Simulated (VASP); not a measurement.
Calculation: LDA (Ceperley-Alder, Perdew-Zunger), VASP's LDA PAW potentials (set 64) (plane waves; VASP). Each cell was relaxed at this level.

**Question.** Which of these has an unstable (imaginary) mode at Γ?
A) BaO2, I4/mmm (139)
B) K2Se, Fm-3m (225)
C) BN, P6_3/mmc (194), layers stacked with N above N and B above ring centres
D) MgBr2, P-3m1 (164)

**Answer.** C, BN, P6_3/mmc (194). This is a hypothetical stacking, not that of ordinary h-BN, which has B above N, and its layers tend to slide. Its optical Γ-point modes are 42i (×2), 98, 779, 815, 1380 (×4) cm⁻¹.
